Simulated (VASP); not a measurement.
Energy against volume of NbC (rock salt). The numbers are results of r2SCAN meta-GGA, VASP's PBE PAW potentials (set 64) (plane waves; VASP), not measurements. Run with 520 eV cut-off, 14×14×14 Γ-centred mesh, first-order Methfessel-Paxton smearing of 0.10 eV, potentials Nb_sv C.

| V (Å³/atom) | E (eV/atom) |
|---|---|
| 10.572 | -17.99309 |
| 10.909 | -18.02675 |
| 11.246 | -18.03738 |
| 11.584 | -18.02831 |

### Question
Fit these four points and predict the energy of the run at 11.921 Å³/atom.

### Answer
A cubic in V^(−2/3), the third-order Birch-Murnaghan form, passes through the four points with V0 = 11.25 Å³/atom and B0 = 310 GPa, and gives -18.0025 eV/atom there. The run gave -18.0024 eV/atom, +0.1 meV/atom from the fit; all five points give B0 = 311 GPa.

The compound is NbC in the rock salt structure. It was relaxed first.
